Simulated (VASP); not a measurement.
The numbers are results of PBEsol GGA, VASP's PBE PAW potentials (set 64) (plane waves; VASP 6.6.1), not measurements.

VASP input:

**KPOINTS**
```
k-points along high-symmetry lines
15
Line-mode
Reciprocal
  0.000000   0.000000   0.000000 ! GAMMA
 -0.500000  -0.500000   0.000000 ! X

 -0.500000  -0.500000   0.000000 ! X
 -0.375000  -0.375000   0.250000 ! U

 -0.375000  -0.000000   0.375000 ! K
  0.000000   0.000000   0.000000 ! GAMMA

  0.000000   0.000000   0.000000 ! GAMMA
 -0.000000  -0.000000   0.500000 ! L

 -0.000000  -0.000000   0.500000 ! L
 -0.500000  -0.250000   0.250000 ! W

 -0.500000  -0.250000   0.250000 ! W
 -0.500000  -0.500000   0.000000 ! X
```

**INCAR**
```
NELM = 100   # most electronic steps
ISMEAR = 0
ICHARG = 11   # fixed density
LCHARG = .FALSE.
PREC = Accurate
LREAL = .FALSE.
EDIFF = 1E-7
LWAVE = .FALSE.
SYSTEM = AlN
GGA = PS   # PBEsol
LASPH = .TRUE.
LORBIT = 11   # lm-projected
ALGO = Normal
ENCUT = 520
SIGMA = 0.05
```

### POSCAR
```
AlN
1
   -0.0000000000     2.1887657021     2.1887657021
    2.1887657021     0.0000000000     2.1887657021
    2.1887657021     2.1887657021    -0.0000000000
Al N
1 1
Direct
  0.0000000000   0.0000000000   0.0000000000
  0.2500000000   0.2500000000   0.2500000000
```

POTCAR, in this order: Al N (PBE.64 set). Program: vasp_std. Read from the step before: CHGCAR.

What VASP printed:

**OSZICAR**
```
       N       E                     dE             d eps       ncg     rms          rms(c)
DAV:   1     0.966011508341E+01    0.96601E+01   -0.39767E+03  1472   0.821E+02
DAV:   2    -0.141739019280E+02   -0.23834E+02   -0.22675E+02  2024   0.127E+02
DAV:   3    -0.145822596782E+02   -0.40836E+00   -0.40836E+00  1680   0.221E+01
DAV:   4    -0.145837752791E+02   -0.15156E-02   -0.15156E-02  2192   0.121E+00
DAV:   5    -0.145837792817E+02   -0.40025E-05   -0.40025E-05  1656   0.460E-02
DAV:   6    -0.145837793348E+02   -0.53116E-07   -0.53116E-07  2200   0.415E-03
   1 F= -.14583779E+02 E0= -.14583779E+02  d E =-.624684E-20
```

**OUTCAR**
```
 val. band max:        5.8164397043   @ k =  -0.0268   0.0000   0.0268

 cond. band min:       9.0003437545   @ k =  -0.5000  -0.5000   0.0000



 k-point     1 :       0.0000    0.0000    0.0000
  band No.  band energies     occupation
      1      -9.1036      2.00000
      2       5.8164      2.00000
      3       5.8164      2.00000
      4       5.8164      2.00000
      5       9.8917      0.00000
      6      18.2213      0.00000
      7      18.2213      0.00000
      8      18.2213      0.00000

 k-point     2 :      -0.0357   -0.0357    0.0000
  band No.  band energies     occupation
      1      -9.0784      2.00000
      2       5.6920      2.00000
      3       5.7885      2.00000
      4       5.7885      2.00000
      5      10.0275      0.00000
      6      18.1324      0.00000
      7      18.2583      0.00000
      8      18.2583      0.00000

 k-point     3 :      -0.0714   -0.0714    0.0000
  band No.  band energies     occupation
      1      -9.0033      2.00000
      2       5.3642      2.00000
      3       5.7076      2.00000
      4       5.7076      2.00000
      5      10.3834      0.00000
      6      17.8849      0.00000
      7      18.3668      0.00000
      8      18.3668      0.00000

 k-point     4 :      -0.1071   -0.1071    0.0000
  band No.  band energies     occupation
      1      -8.8795      2.00000
      2       4.9180      2.00000
      3       5.5805      2.00000
      4       5.5805      2.00000
      5      10.8539      0.00000
      6      17.5247      0.00000
      7      18.5399      0.00000
      8      18.5400      0.00000

 k-point     5 :      -0.1429   -0.1429    0.0000
  band No.  band energies     occupation
      1      -8.7098      2.00000
      2       4.4190      2.00000
      3       5.4177      2.00000
      4       5.4177      2.00000
      5      11.3309      0.00000
      6      17.1076      0.00000
      7      18.7680      0.00000
      8      18.7680      0.00000
...
```

The valence band maximum lies at Γ (k-point 1, 5.8164 eV), not at the neighbouring k-point that VASP prints beside it.

The density is held fixed in this step, so its total energy and stress have no physical meaning.

The compound is AlN in the zinc blende structure, a metastable form; wurtzite is the usual one. It was relaxed first.
